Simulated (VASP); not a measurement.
These are PBE GGA, VASP's PBE PAW potentials (set 64) (plane waves; VASP) values and carry that method's errors.

A VASP calculation is set up with these files.

### INCAR
```
ENCUT = 650
IBRION = 6   # finite differences
LASPH = T
SIGMA = 0.05
PREC = Accurate
NSW = 1   # most ionic steps
SYSTEM = Be2C
LWAVE = F
ISIF = 3   # ions, shape and volume
NELM = 100
GGA = PE   # PBE
NFREE = 2
EDIFF = 1E-7
POTIM = 0.015   # step
LREAL = F
LCHARG = F
ALGO = Normal   # blocked Davidson
ISMEAR = 0
```

KPOINTS:
```
kpoints
0
gamma
  8 8 8
0 0 0
```

### POSCAR
```
Be2C
1
    0.0000000000     2.1645254480     2.1645254480
    2.1645254480     0.0000000000     2.1645254480
    2.1645254480     2.1645254480     0.0000000000
Be C
2 1
Direct
  0.2500000000   0.2500000000   0.2500000000
  0.7500000000   0.7500000000   0.7500000000
  0.0000000000   0.0000000000   0.0000000000
```

POTCAR, in this order: Be C (PBE.64 set). Program: vasp_std.

Output of the run:

**OUTCAR**
```
 ion  position               nearest neighbor table
   1  0.250  0.250  0.250-   3 1.87   3 1.87   3 1.87   3 1.87   2 2.16   2 2.16   2 2.16   2 2.16
                             2 2.16   2 2.16
   2  0.750  0.750  0.750-   3 1.87   3 1.87   3 1.87   3 1.87   1 2.16   1 2.16   1 2.16   1 2.16
                             1 2.16   1 2.16
   3  0.000  0.000  0.000-   2 1.87   2 1.87   2 1.87   1 1.87   2 1.87   1 1.87   1 1.87   1 1.87
  LATTYP: Found a face centered cubic cell.
 ALAT       =     4.3290508960
 Subroutine PRICEL returns:
 Original cell was already a primitive cell.
 Subroutine GETGRP returns: Found 48 space group operations
The static configuration has the point symmetry O_h .
The dynamic configuration has the point symmetry O_h .
 Subroutine INISYM returns: Found 48 space group operations
 Subroutine IBZKPT returns following result:
 Found     29 irreducible k-points:

 Following reciprocal coordinates:
            Coordinates               Weight
  0.000000  0.000000  0.000000      1.000000
  0.125000  0.000000  0.000000      8.000000
  0.250000  0.000000  0.000000      8.000000
  0.375000  0.000000  0.000000      8.000000
  0.500000  0.000000  0.000000      4.000000
  0.125000  0.125000  0.000000      6.000000
  0.250000  0.125000  0.000000     24.000000
  0.375000  0.125000  0.000000     24.000000
  0.500000  0.125000  0.000000     24.000000
 -0.375000  0.125000  0.000000     24.000000
 -0.250000  0.125000  0.000000     24.000000
 -0.125000  0.125000  0.000000     12.000000
  0.250000  0.250000  0.000000      6.000000
  0.375000  0.250000  0.000000     24.000000
  0.500000  0.250000  0.000000     24.000000
 -0.375000  0.250000  0.000000     24.000000
 -0.250000  0.250000  0.000000     12.000000
  0.375000  0.375000  0.000000      6.000000
  0.500000  0.375000  0.000000     24.000000
 -0.375000  0.375000  0.000000     12.000000
  0.500000  0.500000  0.000000      3.000000
  0.375000  0.250000  0.125000     24.000000
  0.500000  0.250000  0.125000     48.000000
 -0.375000  0.250000  0.125000     24.000000
  0.500000  0.375000  0.125000     24.000000
 -0.375000  0.375000  0.125000     48.000000
 -0.250000  0.375000  0.125000     24.000000
 -0.375000  0.500000  0.125000     12.000000
 -0.250000  0.500000  0.250000      6.000000
 Subroutine IBZKPT_HF returns following result:
   k-points           NKPTS =     29   k-points in BZ     NKDIM =     29   number of bands    NBANDS=      8
   number of dos      NEDOS =    301   number of ions     NIONS =      3
   total plane-waves  NPLWV =  21952
   dimension x,y,z NGX =    28 NGY =   28 NGZ =   28
   dimension x,y,z NGXF=    56 NGYF=   56 NGZF=   56
   ions per type =               2   1
   PREC   = accura    normal or accurate (medium, high low for compatibility)
   ISTART =      0    job   : 0-new  1-cont  2-samecut
   ICHARG =      2    charge: 1-file 2-atom 10-const
   ISPIN  =      1    spin polarized calculation?
   LNONCOLLINEAR =      F non collinear calculations
   LSORBIT =      F    spin-orbit coupling
   INIWAV =      1    electr: 0-lowe 1-rand  2-diag
   ENCUT  =  650.0 eV  47.77 Ry    6.91 a.u.   6.36  6.36  6.36*2*pi/ulx,y,z
   NELM   =    100;   NELMIN=  2; NELMDL= -5     # of ELM steps
   EDIFF  = 0.1E-06   stopping-criterion for ELM
   LREAL  =      F    real-space projection
   NLSPLINE    = F    spline interpolate recip. space projectors
   LMAXMIX     =    2 max onsite mixed and CHGCAR
   VOSKOWN=      0    Vosko Wilk Nusair interpolation
   EDIFFG = 0.1E-05   stopping-criterion for IOM
   NSW    =     73    number of steps for IOM
   NBLOCK =      1;   KBLOCK =     73    inner block; outer block
   IBRION =      6    ionic relax: 0-MD 1-quasi-New 2-CG
   NFREE  =      2    steps in history (QN), initial steepest desc. (CG)
   ISIF   =      3    stress and relaxation
...
```

File OUTCAR:
```


   1 f  =   20.898200 THz   131.307261 2PiTHz  697.088904 cm-1    86.427970 meV

   2 f  =   20.898200 THz   131.307261 2PiTHz  697.088904 cm-1    86.427970 meV

   3 f  =   20.898200 THz   131.307261 2PiTHz  697.088904 cm-1    86.427970 meV

   4 f  =   19.033427 THz   119.590550 2PiTHz  634.886791 cm-1    78.715894 meV

   5 f  =   19.033427 THz   119.590550 2PiTHz  634.886791 cm-1    78.715894 meV

   6 f  =   19.033427 THz   119.590550 2PiTHz  634.886791 cm-1    78.715894 meV

   7 f/i=    0.000045 THz     0.000283 2PiTHz    0.001505 cm-1     0.000187 meV

   8 f/i=    0.000045 THz     0.000283 2PiTHz    0.001505 cm-1     0.000187 meV

   9 f/i=    0.000045 THz     0.000283 2PiTHz    0.001505 cm-1     0.000187 meV

 ELASTIC MODULI CONTR FROM IONIC RELAXATION (kBar)
 Direction    XX          YY          ZZ          XY          YZ          ZX
 --------------------------------------------------------------------------------
 XX          -0.0000      0.0000      0.0000      0.0000     -0.0000      0.0000
 YY           0.0000     -0.0000      0.0000      0.0000      0.0000     -0.0000
 ZZ           0.0000      0.0000     -0.0000     -0.0000      0.0000      0.0000
 XY           0.0000      0.0000     -0.0000    -32.8111     -0.0000     -0.0000
 YZ          -0.0000      0.0000      0.0000     -0.0000    -32.8111      0.0000
 ZX           0.0000     -0.0000      0.0000     -0.0000      0.0000    -32.8111
 --------------------------------------------------------------------------------

 TOTAL ELASTIC MODULI (kBar)
 Direction    XX          YY          ZZ          XY          YZ          ZX
 --------------------------------------------------------------------------------
 XX        5711.3568    172.3455    172.3455      0.0000     -0.0000      0.0000
 YY         172.3455   5711.3568    172.3455      0.0000     -0.0000     -0.0000
 ZZ         172.3455    172.3455   5711.3568     -0.0000      0.0000     -0.0000
 XY           0.0000      0.0000     -0.0000   2040.4251     -0.0000     -0.0000
 YZ          -0.0000     -0.0000      0.0000     -0.0000   2040.4251      0.0000
 ZX           0.0000     -0.0000     -0.0000     -0.0000      0.0000   2040.4251
 --------------------------------------------------------------------------------
```
(Selected blocks of OUTCAR.)

The compound is Be2C in the antifluorite structure. It was relaxed first.
